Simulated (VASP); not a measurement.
OSZICAR of a VASP run on LiH (rock salt):

OSZICAR:
```
       N       E                     dE             d eps       ncg     rms          rms(c)
DAV:   1     0.176699568877E+02    0.17670E+02   -0.30488E+06   672   0.119E+07
DAV:   2    -0.273734126797E+04   -0.27550E+04   -0.27347E+04  1320   0.150E+02
DAV:   3    -0.116656454299E+04    0.15708E+04   -0.14076E+04  1308   0.143E+03
DAV:   4    -0.119387656530E+04   -0.27312E+02   -0.13188E+04  1314   0.932E+02
DAV:   5    -0.162113943193E+04   -0.42726E+03   -0.17444E+04  1266   0.881E+02    0.614E+00
DAV:   6    -0.532500226106E+01    0.16158E+04   -0.15931E+03   822   0.256E+02    0.377E+00
DAV:   7    -0.676730350126E+01   -0.14423E+01   -0.12346E+00   960   0.979E+00    0.361E+00
DAV:   8    -0.574592291275E+01    0.10214E+01   -0.12617E+00   756   0.603E+00    0.205E+00
DAV:   9    -0.611209996316E+01   -0.36618E+00   -0.78509E-01  1008   0.548E+00    0.381E-01
DAV:  10    -0.681982070356E+01   -0.70772E+00   -0.26430E-01  1038   0.592E+00    0.680E-01
DAV:  11    -0.677124647403E+01    0.48574E-01   -0.23717E-01   858   0.238E+00    0.632E-01
DAV:  12    -0.695710098894E+01   -0.18585E+00   -0.12864E-01  1032   0.221E+00    0.126E+00
DAV:  13    -0.712017549935E+01   -0.16307E+00   -0.19055E+00   684   0.939E+00    0.529E-01
DAV:  14    -0.776346527960E+01   -0.64329E+00   -0.19234E+00   816   0.108E+01    0.230E+00
DAV:  15    -0.746517713100E+01    0.29829E+00   -0.99800E-01  1020   0.108E+01    0.112E+00
DAV:  16    -0.732992908603E+01    0.13525E+00   -0.44726E-01   696   0.796E+00    0.781E-01
DAV:  17    -0.721109213109E+01    0.11884E+00   -0.29800E-01   798   0.505E+00    0.500E-01
DAV:  18    -0.723612364007E+01   -0.25032E-01   -0.16100E-01   684   0.434E+00    0.485E-01
DAV:  19    -0.731041808965E+01   -0.74294E-01   -0.13678E-01   678   0.392E+00    0.226E-01
DAV:  20    -0.735129743668E+01   -0.40879E-01   -0.55428E-02   888   0.169E+00    0.545E-01
DAV:  21    -0.749155264761E+01   -0.14026E+00   -0.42704E-01   678   0.700E+00    0.106E+00
DAV:  22    -0.762157020410E+01   -0.13002E+00   -0.22034E-01  1026   0.361E+00    0.148E+00
DAV:  23    -0.762105529843E+01    0.51491E-03   -0.78347E-03   852   0.118E+00    0.144E+00
DAV:  24    -0.756349847389E+01    0.57557E-01   -0.52027E-02   684   0.216E+00    0.118E+00
DAV:  25    -0.745793546446E+01    0.10556E+00   -0.18303E-01   750   0.357E+00    0.642E-01
DAV:  26    -0.736253852718E+01    0.95397E-01   -0.34796E-01   708   0.576E+00    0.106E-01
DAV:  27    -0.731670573693E+01    0.45833E-01   -0.88321E-02   804   0.353E+00    0.126E-01
DAV:  28    -0.731796167782E+01   -0.12559E-02   -0.87023E-03   672   0.120E+00    0.606E-02
DAV:  29    -0.731798561708E+01   -0.23939E-04   -0.41499E-04   834   0.255E-01    0.514E-02
DAV:  30    -0.731799246832E+01   -0.68512E-05   -0.53012E-04   672   0.423E-01    0.789E-03
DAV:  31    -0.731793447678E+01    0.57992E-04   -0.58928E-05   822   0.114E-01    0.239E-02
DAV:  32    -0.731792869186E+01    0.57849E-05   -0.10594E-05   756   0.413E-02    0.330E-02
DAV:  33    -0.731794693593E+01   -0.18244E-04   -0.11909E-05   672   0.431E-02    0.340E-02
DAV:  34    -0.731796102671E+01   -0.14091E-04   -0.25550E-06   822   0.256E-02    0.292E-02
DAV:  35    -0.731797172725E+01   -0.10701E-04   -0.89063E-07   678   0.167E-02    0.270E-02
DAV:  36    -0.731796351392E+01    0.82133E-05   -0.32746E-06   672   0.191E-02    0.243E-02
DAV:  37    -0.731796495262E+01   -0.14387E-05   -0.68687E-07   990   0.808E-03    0.229E-02
DAV:  38    -0.731798129146E+01   -0.16339E-04   -0.57874E-07   678   0.155E-02    0.214E-02
DAV:  39    -0.731799246646E+01   -0.11175E-04   -0.41460E-07   672   0.119E-02    0.201E-02
DAV:  40    -0.731801101828E+01   -0.18552E-04   -0.82114E-07   672   0.184E-02    0.187E-02
DAV:  41    -0.731802907571E+01   -0.18057E-04   -0.98968E-07   678   0.202E-02    0.170E-02
DAV:  42    -0.731804740164E+01   -0.18326E-04   -0.12836E-06   696   0.230E-02    0.154E-02
DAV:  43    -0.731806419578E+01   -0.16794E-04   -0.15448E-06   708   0.250E-02    0.132E-02
DAV:  44    -0.731808078710E+01   -0.16591E-04   -0.24944E-06   720   0.305E-02    0.109E-02
DAV:  45    -0.731809378503E+01   -0.12998E-04   -0.25986E-06   726   0.307E-02    0.832E-03
DAV:  46    -0.731810282388E+01   -0.90388E-05   -0.24551E-06   720   0.290E-02    0.594E-03
DAV:  47    -0.731810824983E+01   -0.54259E-05   -0.16470E-06   732   0.238E-02    0.376E-03
DAV:  48    -0.731811096696E+01   -0.27171E-05   -0.84355E-07   750   0.169E-02    0.219E-03
DAV:  49    -0.731811220917E+01   -0.12422E-05   -0.27437E-07   780   0.985E-03    0.109E-03
DAV:  50    -0.731811270619E+01   -0.49702E-06   -0.77605E-08   780   0.520E-03    0.520E-04
DAV:  51    -0.731811298038E+01   -0.27419E-06   -0.16782E-08   360   0.257E-03    0.123E-04
DAV:  52    -0.731811297204E+01    0.83423E-08   -0.13614E-09   336   0.619E-04
   1 F= -.73181130E+01 E0= -.73181130E+01  d E =-.351484E-26
```

Task: Which electronic solver shows in the log?

Result: It is blocked Davidson (ALGO = Normal, or the opening steps of other solvers). The INCAR had ALGO = Normal.

Task: Can the final energy be trusted as converged?

Result: The run converged. It stopped with EDIFF = 1E-7, NELM = 100 (revTPSS meta-GGA, plane waves, VASP's PBE PAW potentials (set 64)).

The compound is LiH in the rock salt structure. This cell is one point of a volume scan, at 1.06 of the reference volume.
